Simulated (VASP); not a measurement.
VASP runs on HfSi (space group Pnma) share one base input (LDA (Ceperley-Alder, Perdew-Zunger), plane waves, VASP's LDA PAW potentials (set 64)) and change the settings named in each case.

POSCAR:
```
HfSi
1
    6.8624000000     0.0000000000     0.0000000000
    0.0000000000     3.7682300000     0.0000000000
    0.0000000000     0.0000000000     5.2234500000
Hf Si
4 4
Direct
  0.6751400000   0.2500000000   0.3743900000
  0.3248600000   0.7500000000   0.6256100000
  0.8248600000   0.7500000000   0.8743900000
  0.1751400000   0.2500000000   0.1256100000
  0.5431200000   0.2500000000   0.8608700000
  0.4568800000   0.7500000000   0.1391300000
  0.9568800000   0.7500000000   0.3608700000
  0.0431200000   0.2500000000   0.6391300000
```

**INCAR**
```
ALGO = Normal
EDIFF = 1E-6
ENCUT = 300
ISIF = 2
ISMEAR = 0
LASPH = .True.
LCHARG = .False.
LMAXMIX = 6
LREAL = .False.
LWAVE = .False.
NELM = 100
PREC = Accurate
SIGMA = 0.1
SYSTEM = HfSi
```

KPOINTS:
```
Automatic mesh
0
Gamma
3 5 4
0 0 0
```

POTCAR, in this order: Hf_pv Si (LDA.64 set). Program: vasp_std.

```
change                                                                                                                                                                                      E(σ→0) (eV/atom)  pressure (GPa)  largest force (eV/Å)  −TS (eV)
------------------------------------------------------------------------------------------------------------------------------------------------------------------------------------------  ----------------  --------------  --------------------  --------
base run                                                                                                                                                                                             -9.2319           -5.60                 0.136   -0.0062
GGA = PS, POTCAR Hf_pv Si (PBE.64 set)                                                                                                                                                               -9.0278           -2.25                 0.105   -0.0062
GGA_COMPAT = .FALSE., LNONCOLLINEAR = .TRUE., LSORBIT = .TRUE., MAGMOM = 0.0 0.0 0.0 0.0 0.0 0.0 0.0 0.0 0.0 0.0 0.0 0.0 0.0 0.0 0.0 0.0 0.0 0.0 0.0 0.0 0.0 0.0 0.0 0.0, program vasp_ncl           -9.5857             [?]                   [?]       [?]
KPOINTS 1×2×1 Γ-centred mesh                                                                                                                                                                         -9.1128           -4.36                 2.054    0.0000
```

**Question.** Some entries are withheld; supply them.

**Answer.** 
- GGA_COMPAT = .FALSE., LNONCOLLINEAR = .TRUE., LSORBIT = .TRUE., MAGMOM = 0.0 0.0 0.0 0.0 0.0 0.0 0.0 0.0 0.0 0.0 0.0 0.0 0.0 0.0 0.0 0.0 0.0 0.0 0.0 0.0 0.0 0.0 0.0 0.0, program vasp_ncl, pressure (GPa): -5.66
- GGA_COMPAT = .FALSE., LNONCOLLINEAR = .TRUE., LSORBIT = .TRUE., MAGMOM = 0.0 0.0 0.0 0.0 0.0 0.0 0.0 0.0 0.0 0.0 0.0 0.0 0.0 0.0 0.0 0.0 0.0 0.0 0.0 0.0 0.0 0.0 0.0 0.0, program vasp_ncl, largest force (eV/Å): 0.140
- GGA_COMPAT = .FALSE., LNONCOLLINEAR = .TRUE., LSORBIT = .TRUE., MAGMOM = 0.0 0.0 0.0 0.0 0.0 0.0 0.0 0.0 0.0 0.0 0.0 0.0 0.0 0.0 0.0 0.0 0.0 0.0 0.0 0.0 0.0 0.0 0.0 0.0, program vasp_ncl, −TS (eV): -0.0057

Energies of different potentials or functionals have different zeros.  Unless said otherwise, spin-orbit coupling is left out, though it shifts the bands of the heavy elements here. At 300 eV the pressure can carry a Pulay error.

Left out are runs that ran out of time, are held back, or changed the cell or the kind of run, fixed moments of cells without a moment, rows past the twelfth, gaps on odd meshes, pressures of charged cells and columns that move by less than the noise.

The structure comes from a computed database's HfSi entry (Pnma); how it stands against other phases isn't given here. The cell was not relaxed at this level, forces remain on its atoms.
